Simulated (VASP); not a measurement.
A run of VASP 6.6.1 is set up as follows.

The input INCAR:

```
  ALGO = Fast
  EDIFF = 1E-7
  EDIFFG = -0.01
  ENCUT = 600
  GGA = PS
  IBRION = 2
  ISIF = 3
  ISMEAR = 0
  LASPH = T
  LCHARG = F
  LREAL = F
  LWAVE = F
  NELM = 80
  NSW = 100
  PREC = Accurate
  SIGMA = 0.0742
```

File KPOINTS:

```
k-points
0
Gamma
  8 8 4
```

The input POSCAR:

```
VBi2ClO4
1.0
    3.7820560000      0.0000000000      0.0000000000
    0.0000000000      3.7820560000      0.0000000000
    0.0000000000      0.0000000000      8.6887680000
O V Cl Bi
4 1 1 2
Direct
    0.5000000000      0.0000000000      0.8390000000
    0.0000000000      0.5000000000      0.8390000000
    0.5000000000      0.0000000000      0.1610000000
    0.0000000000      0.5000000000      0.1610000000
    0.0000000000      0.0000000000      0.0000000000
    0.0000000000      0.0000000000      0.5000000000
    0.5000000000      0.5000000000      0.7151000000
    0.5000000000      0.5000000000      0.2849000000
```

Potentials or basis: VASP PAW PBE potentials, release 64 (O, V_sv, Cl, Bi_d).

Run with:

```bash
$ cat potpaw_PBE.64/O/POTCAR potpaw_PBE.64/V_sv/POTCAR potpaw_PBE.64/Cl/POTCAR potpaw_PBE.64/Bi_d/POTCAR > POTCAR
$ mpirun -np 1 vasp_std > vasp.out
```

(1) Predict the band gap on the k mesh.

(2) Predict the relaxed volume.

(3) Estimate the relaxed cell.

(4) Predict the space group after relaxing (to 0.05 Å).

Answers

(1) none (metal or under the smearing width).

(2) 14.63 Å³/atom.

(3) a = 3.676 Å, b = 3.676 Å, c = 8.663 Å, α = 90.00°, β = 90.00°, γ = 90.00°.

(4) P4/mmm (No. 123).

Caveat: the PAW data sets were made with another functional, which shifts forces and pressure a little; spin-orbit coupling is left out, which moves the levels of the heavy elements; the run has no spin polarisation; semilocal functionals often make such compounds metallic where correlation or magnetic order opens a gap, which also shifts bond lengths.

Timing: the PBEsol cell relaxation behind this (8 atoms in its input) took 36 min (wall time) on one MPI rank of Intel Xeon 6975P-C (Granite Rapids). The host was shared, so the time is rough.
